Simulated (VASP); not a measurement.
```
Ru
1.0
    1.35352    -2.34437     0.00000
    1.35352     2.34437     0.00000
    0.00000     0.00000     4.26302
Ru
2
Direct
  0.33333   0.66667   0.25000
  0.66667   0.33333   0.75000
```

These are r2SCAN meta-GGA, VASP's PBE PAW potentials (set 64) (plane waves; VASP) values and carry that method's errors. Settings: 480 eV cut-off, 18×18×10 Γ-centred mesh, first-order Methfessel-Paxton smearing of 0.10 eV, potentials Ru_pv.

Each row applies one change to this cell, which was relaxed at other settings and keeps the small stress of the first row; at a fixed cut-off the stress holds a Pulay part, so it need not integrate to ΔE exactly. Stress is in GPa, positive when the cell is compressed.

```csv
change,ΔE (meV/atom),σxx,σyy,σzz,"largest shear component, with its sign (GPa)",largest force (eV/Å)
none,0.0,0.16,0.16,1.39,0.00,0.000
uniaxial strain of +0.5 % along z,0.0,-0.85,-0.85,-1.84,0.00,0.000
uniaxial strain of -0.5 % along z,1.3,1.21,1.21,4.77,0.00,0.000
uniaxial strain of +1.0 % along z,1.4,-1.81,-1.81,-4.99,0.00,0.000
uniaxial strain of -1.0 % along z,4.1,2.28,2.28,8.33,0.00,0.000
uniaxial strain of +1.5 % along z,4.1,-2.69,-2.69,-8.10,0.00,0.000
uniaxial strain of -1.5 % along z,8.4,3.37,3.37,12.09,0.00,0.000
uniaxial strain of +2.0 % along z,8.1,-3.49,-3.49,-11.15,0.00,0.000
uniaxial strain of -2.0 % along z,14.3,4.49,4.49,16.03,0.00,0.000
uniaxial strain of +2.5 % along z,…,…,…,…,…,…
uniaxial strain of -2.5 % along z,21.9,5.64,5.64,20.15,0.00,0.000
uniaxial strain of +3.0 % along z,19.9,-5.02,-5.02,-16.85,0.00,0.000
uniaxial strain of -3.0 % along z,…,…,…,…,…,…
```

### Question
Complete the blanks.

### Answer

- uniaxial strain of +2.5 % along z, ΔE (meV/atom): 13.4
- uniaxial strain of +2.5 % along z, σxx: -4.26
- uniaxial strain of +2.5 % along z, σyy: -4.26
- uniaxial strain of +2.5 % along z, σzz: -14.07
- uniaxial strain of +2.5 % along z, largest shear component, with its sign (GPa): 0.00
- uniaxial strain of +2.5 % along z, largest force (eV/Å): 0.000
- uniaxial strain of -3.0 % along z, ΔE (meV/atom): 31.4
- uniaxial strain of -3.0 % along z, σxx: 6.83
- uniaxial strain of -3.0 % along z, σyy: 6.83
- uniaxial strain of -3.0 % along z, σzz: 24.45
- uniaxial strain of -3.0 % along z, largest shear component, with its sign (GPa): 0.00
- uniaxial strain of -3.0 % along z, largest force (eV/Å): 0.000

Failed runs are left out, and for metals the shear rows, which the mesh's noise covers.

The compound is Ru in the hcp structure.
